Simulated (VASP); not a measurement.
# ZrAs (R-3m) in VASP: single point with r2SCAN

Aim: the single point of ZrAs with r2SCAN.

Program: VASP 6.6.1. These are calculated values, not measurements. Logs are shortened: lines on timing, memory, paths and dates and some standing lists are left out, and cuts for length are marked.

## 1. The cell of the first run

Symmetry: R-3m, No. 166, trigonal system. Conventional cell: a = 3.350 Å, b = 3.350 Å, c = 25.827 Å, α = 90.00°, β = 90.00°, γ = 120.00°. As (site symmetry 3m) has 9 As at 2.79 to 3.35 Å and 3 Zr at 2.82 Å within 3.7 Å. Zr (site symmetry 3m) has 3 As at 2.82 Å and 9 Zr at 3.16 to 3.35 Å within 3.7 Å.

## 2. Single point, r2SCAN

File POSCAR:

```
ZrAs
1.0
    1.6749560903      2.9011090489      0.0000000563
   -1.6749560903      2.9011090489      0.0000000563
    0.0000000000     -1.9340728664      8.6091203405
As Zr
2 2
Direct
    0.3722142451      0.3722142451      0.1166427354
    0.6277857549      0.6277857549      0.8833572646
    0.1184030850      0.1184030850      0.3552092551
    0.8815969150      0.8815969150      0.6447907449
```

File INCAR.step1:

```
SYSTEM = ZrAs
ALGO = Normal
EDIFF = 1E-4
ENCUT = 520
GGA = PE
ISMEAR = 0
LASPH = .True.
LCHARG = .False.
LREAL = .False.
LWAVE = .True.
NBANDS = 25
NELM = 60
PREC = Accurate
SIGMA = 0.0341
```

File INCAR.step2:

```
SYSTEM = ZrAs
ALGO = Normal
EDIFF = 1E-6
ENCUT = 520
ISIF = 2
ISMEAR = 0
ISTART = 1
LASPH = .True.
LCHARG = .False.
LMIXTAU = .True.
LREAL = .False.
LWAVE = .False.
METAGGA = R2SCAN
NBANDS = 25
NELM = 60
PREC = Accurate
SIGMA = 0.0341
```

File KPOINTS:

```
k-points
0
Gamma
  7 7 7
  0 0 0
```

Potentials or basis: VASP PAW PBE potentials, release 64 (As, Zr_sv).

Started as:

```
cat potpaw_PBE.64/As/POTCAR potpaw_PBE.64/Zr_sv/POTCAR > POTCAR
cp INCAR.step1 INCAR
mpirun -np 1 vasp_std > vasp.out
cp INCAR.step2 INCAR
mpirun -np 1 vasp_std > vasp.out
```

OUTCAR:

```text
SYSTEM = ZrAs
   EDIFF = 1E-6
   ENCUT = 520
   ISIF = 2
   ISMEAR = 0
   ISTART = 1
   LASPH = .True.
   LREAL = .False.
   METAGGA = R2SCAN
   NELM = 60
   PREC = Accurate

 ion  position               nearest neighbor table
   1  0.372  0.372  0.117-   2 2.79   2 2.79   2 2.79   3 2.82   3 2.82   3 2.82
   2  0.628  0.628  0.883-   1 2.79   1 2.79   1 2.79   4 2.82   4 2.82   4 2.82
   3  0.118  0.118  0.355-   1 2.82   1 2.82   1 2.82   4 3.16   4 3.16   4 3.16
   4  0.882  0.882  0.645-   2 2.82   2 2.82   2 2.82   3 3.16   3 3.16   3 3.16

  LATTYP: Found a trigonal (rhomboedric) cell.
 ALAT       =     8.8236948547
 COS(alpha) =     0.9279330924

  Lattice vectors:

 A1 = (  -1.6749560903,   0.9670361825,   8.6091203968)
 A2 = (   0.0000000000,  -1.9340728664,   8.6091203405)
 A3 = (   1.6749560903,   0.9670361825,   8.6091203968)

Analysis of symmetry for initial positions (statically):
=====================================================================
 Subroutine PRICEL returns:
 Original cell was already a primitive cell.

 Routine SETGRP: Setting up the symmetry group for a
 trigonal (rhombohedral) supercell.

 Subroutine GETGRP returns: Found 12 space group operations
 (whereof 12 operations were pure point group operations)
 out of a pool of 12 trial point group operations.

The static configuration has the point symmetry D_3d.

Analysis of symmetry for dynamics (positions and initial velocities):
=====================================================================
 Subroutine PRICEL returns:
 Original cell was already a primitive cell.

 Routine SETGRP: Setting up the symmetry group for a
 trigonal (rhombohedral) supercell.

 Subroutine GETGRP returns: Found 12 space group operations
 (whereof 12 operations were pure point group operations)
 out of a pool of 12 trial point group operations.

The dynamic configuration has the point symmetry D_3d.

 Subroutine INISYM returns: Found 12 space group operations
 (whereof 12 operations are pure point group operations),
 and found     1 'primitive' translations

----------------------------------------------------------------------------------------

                                     Primitive cell

  volume of cell :      83.6674

  direct lattice vectors                    reciprocal lattice vectors
     1.674956090  2.901109049  0.000000056     0.298515288  0.172347881  0.038718632
    -1.674956090  2.901109049  0.000000056    -0.298515288  0.172347881  0.038718632
     0.000000000 -1.934072866  8.609120341     0.000000000 -0.000000002  0.116155885

  length of vectors
     3.349912181  3.349912181  8.823694855     0.346863521  0.346863521  0.116155885

  position of ions in fractional coordinates (direct lattice)
     0.372214245  0.372214245  0.116642735
     0.627785755  0.627785755  0.883357265
     0.118403085  0.118403085  0.355209255
     0.881596915  0.881596915  0.644790745

  ion indices of the primitive-cell ions
   primitive index   ion index
                 1           1
                 2           2
                 3           3
                 4           4

----------------------------------------------------------------------------------------

 KPOINTS: k-points

Automatic generation of k-mesh.
 Grid dimensions read from file:
 generate k-points for:    7    7    7

 Generating k-lattice:

  Cartesian coordinates                     Fractional coordinates (reciprocal lattice)
     0.042645041  0.024621126  0.005531233     0.142857143 -0.000000000  0.000000000
    -0.042645041  0.024621126  0.005531233    -0.000000000  0.142857143  0.000000000
     0.000000000 -0.000000000  0.016593698     0.000000000  0.000000000  0.142857143

  Length of vectors
     0.049551932  0.049551932  0.016593698

  Shift w.r.t. Gamma in fractional coordinates (k-lattice)
     0.000000000  0.000000000  0.000000000

 Subroutine IBZKPT returns following result:
 ===========================================

 Found     44 irreducible k-points:

 Following reciprocal coordinates:
            Coordinates               Weight
  0.000000  0.000000  0.000000      1.000000
  0.142857 -0.000000  0.000000      6.000000
  0.285714 -0.000000  0.000000      6.000000
  0.428571 -0.000000  0.000000      6.000000
  0.142857  0.142857  0.000000      6.000000
  0.285714  0.142857  0.000000     12.000000
[... 16 lines left out ...]
  0.142857  0.142857  0.142857      6.000000
  0.285714  0.142857  0.142857     12.000000
 [... further k-points ...]
   k-points           NKPTS =     44   k-points in BZ     NKDIM =     44   number of bands    NBANDS=     25
   number of dos      NEDOS =    301   number of ions     NIONS =      4
   total plane-waves  NPLWV =  54880
   dimension x,y,z NGX =    28 NGY =   28 NGZ =   70
   dimension x,y,z NGXF=    56 NGYF=   56 NGZF=  140
   ions per type =               2   2
   NGX,Y,Z   is equivalent  to a cutoff of  13.90, 13.90, 13.19 a.u.
   NGXF,Y,Z  is equivalent  to a cutoff of  27.79, 27.79, 26.38 a.u.
 SYSTEM =  ZrAs
   PREC   = accura    normal or accurate (medium, high low for compatibility)
   ISTART =      1    job   : 0-new  1-cont  2-samecut
   ICHARG =      0    charge: 1-file 2-atom 10-const
   ISPIN  =      1    spin polarized calculation?
   LNONCOLLINEAR =      F non collinear calculations
   LSORBIT =      F    spin-orbit coupling
   LASPH  =      T    aspherical Exc in radial PAW
   ENCUT  =  520.0 eV  38.22 Ry    6.18 a.u.   6.23  6.23 16.41*2*pi/ulx,y,z
   NELM   =     60;   NELMIN=  2; NELMDL=  0     # of ELM steps
   EDIFF  = 0.1E-05   stopping-criterion for ELM
   LREAL  =      F    real-space projection
   EDIFFG = 0.1E-04   stopping-criterion for IOM
   NSW    =      0    number of steps for IOM
   IBRION =     -1    ionic relax: 0-MD 1-quasi-New 2-CG
   NFREE  =      0    steps in history (QN), initial steepest desc. (CG)
   ISIF   =      2    stress and relaxation
   ISYM   =      2    0-nonsym 1-usesym 2-fastsym
   POTIM  = 0.5000    time-step for ionic-motion
   TEBEG  =    0.0;   TEEND  =   0.0 temperature during run
   PSTRESS=    0.0 pullay stress
   NELECT =      34.0000    total number of electrons
   NUPDOWN=      -1.0000    fix difference up-down
   EMIN   =  10.00;   EMAX   =-10.00  energy-range for DOS
   EFERMI =   0.00;   METHOD = LEGACY
   ISMEAR =     0;   SIGMA  =   0.03  broadening in eV -4-tet -1-fermi 0-gaus
   EFERMI_NEDOS =   21; number of points for ismear=-14 and -15
   IALGO  =     38    algorithm
   IMIX   =      4    mixing-type and parameters
     AMIX     =   0.40;   BMIX     =  1.00
     AMIX_MAG =   1.60;   BMIX_MAG =  1.00
  volume/ion in A,a.u.               =      20.92       141.15
  Fermi-wavevector in a.u.,A,eV,Ry     =   1.212595  2.291472 20.005820  1.470386
  Thomas-Fermi vector in A             =   2.348074
   LORBIT       =      0    0 simple, 1 ext, 2 COOP (PROOUT), +10 PAW based schemes
   METAGGA = R2SCAN    functional components
   LHFCALC =     F    Hartree Fock is set to
   AEXX    =    0.0000 exact exchange contribution
   IVDW    =     0    specifies the selected vdW correction
   LEPSILON=     F    determine dielectric tensor
   LRPA    =     F    only Hartree local field effects (RPA)
 non-spin polarized calculation
 Gauss-broadening in eV      SIGMA  =   0.03
  energy-cutoff  :      520.00
  volume of cell :       83.67
 maximum number of plane-waves:      2289
 NGX is ok and might be reduce to    28
   NGX = 13   NGY = 13   NGZ = 33

 number of electron      34.0000001 magnetization

 Free energy of the ion-electron system (eV)
  ---------------------------------------------------
  ext. energy  EPLUGINS =         0.00000000
  ---------------------------------------------------
  free energy    TOTEN  =       -75.58242144 eV

  energy without entropy =      -75.58108264  energy(sigma->0) =      -75.58175204

 E-fermi :   7.4762     XC(G=0): -11.6706

 val. band max:        7.4633933005   @ k =   0.1429   0.1429   0.0000
 cond. band min:       7.4966525220   @ k =   0.1429   0.1429   0.1429
 fundamental gap:      0.0332592215
 Fermi energy:         7.4761702405

 k-point     1 :       0.0000    0.0000    0.0000
  band No.  band energies     occupation
      1     -42.8254      2.00000
      2     -42.7370      2.00000
      3     -20.4654      2.00000
      4     -19.9482      2.00000
      5     -19.8873      2.00000
      6     -19.8873      2.00000
[... 17 lines left out ...]
     24      10.6157      0.00000
     25      10.6157      0.00000

 k-point     2 :       0.1429   -0.0000    0.0000
  band No.  band energies     occupation
      1     -42.8103      2.00000
      2     -42.7297      2.00000
      3     -20.4332      2.00000
      4     -20.0516      2.00000
      5     -19.9174      2.00000
      6     -19.9035      2.00000
[... 17 lines left out ...]
     24      11.5343      0.00000
     25      12.0412      0.00000

 k-point     3 :       0.2857   -0.0000    0.0000
  band No.  band energies     occupation
      1     -42.7746      2.00000
      2     -42.7149      2.00000
      3     -20.3817      2.00000
      4     -20.2695      2.00000
      5     -20.0757      2.00000
      6     -19.9815      2.00000
[... 17 lines left out ...]
     24      11.8568      0.00000
     25      12.1375      0.00000

 k-point     4 :       0.4286   -0.0000    0.0000
  band No.  band energies     occupation
      1     -42.7417      2.00000
      2     -42.7072      2.00000
      3     -20.4490      2.00000
      4     -20.4160      2.00000
      5     -20.0964      2.00000
      6     -20.0308      2.00000
[... 17 lines left out ...]
     24      12.3435      0.00000
     25      12.6236      0.00000
[... 477 lines left out ...]
 k-point    22 :      -0.2857    0.0000    0.1429
  band No.  band energies     occupation
      1     -42.7746      2.00000
      2     -42.7149      2.00000
      3     -20.3817      2.00000
      4     -20.2694      2.00000
      5     -20.0758      2.00000
      6     -19.9815      2.00000
[... 17 lines left out ...]
     24      12.0525      0.00000
     25      12.3770      0.00000

 k-point    23 :       0.1429    0.1429    0.1429
  band No.  band energies     occupation
      1     -42.8103      2.00000
      2     -42.7297      2.00000
      3     -20.4328      2.00000
      4     -20.0519      2.00000
      5     -19.9174      2.00000
      6     -19.9037      2.00000
[... 17 lines left out ...]
     24      11.9174      0.00000
     25      12.0443      0.00000

 k-point    24 :       0.2857    0.1429    0.1429
  band No.  band energies     occupation
      1     -42.7849      2.00000
      2     -42.7187      2.00000
      3     -20.3876      2.00000
      4     -20.1877      2.00000
      5     -20.0661      2.00000
      6     -19.9388      2.00000
[... 17 lines left out ...]
     24      11.3869      0.00000
     25      12.2386      0.00000

 [... further k-points ...]

------------------------ aborting loop because EDIFF is reached ----------------------------------------

  FORCE on cell =-STRESS in cart. coord.  units (eV):
  Direction    XX          YY          ZZ          XY          YZ          ZX
  --------------------------------------------------------------------------------------
  -------------------------------------------------------------------------------------
  Total       -0.0127542     -0.0127542     -0.0148281      0.0000000      0.0000000      0.0000000
  in kB       -0.2442356     -0.2442356     -0.2839491      0.0000000      0.0000000      0.0000000
  external PRESSURE =      -0.2574734 kB  Pullay stress =       0.0000000 kB

 VOLUME and BASIS-vectors are now :
 -----------------------------------------------------------------------------
  energy-cutoff  :      520.00
  volume of cell :       83.67
      direct lattice vectors                 reciprocal lattice vectors
     1.674956090  2.901109049  0.000000056     0.298515288  0.172347881  0.038718632
    -1.674956090  2.901109049  0.000000056    -0.298515288  0.172347881  0.038718632
     0.000000000 -1.934072866  8.609120341     0.000000000 -0.000000002  0.116155885

 POSITION                                       TOTAL-FORCE (eV/Angst)
 -----------------------------------------------------------------------------------
      0.00000      1.93407      1.00419        -0.000000      0.000000     -0.003235
      0.00000      1.93407      7.60493        -0.000000     -0.000000      0.003235
      0.00000     -0.00000      3.05804        -0.000000      0.000000     -0.000057
      0.00000      3.86815      5.55108         0.000000     -0.000000      0.000057
 -----------------------------------------------------------------------------------
    total drift:                               -0.000000      0.000000      0.000000

  FREE ENERGIE OF THE ION-ELECTRON SYSTEM (eV)
  ---------------------------------------------------
  free  energy   TOTEN  =       -75.5824214385 eV

  energy  without entropy=      -75.5810826400  energy(sigma->0) =      -75.58175204
```

Run time: 12 min. Hardware: 1 thread of Intel Xeon 8259CL, shared host; peak memory 0.28 GiB.

Results:

```
Free energy            : -75.5824 eV
Pressure               : 0.0 GPa
Largest force          : 0.003 eV/Å
Band gap on the k mesh : zero (band 17 reaches 8.33 eV, above the bottom of band 18 at 6.96 eV)
```

Forces in eV/Å, atoms in the order of the input:
```
As   0.000  0.000 -0.003
As   0.000  0.000  0.003
Zr   0.000  0.000  0.000
Zr   0.000  0.000  0.000
```

Caveat: the PAW data sets were made with another functional, which shifts forces and pressure a little.
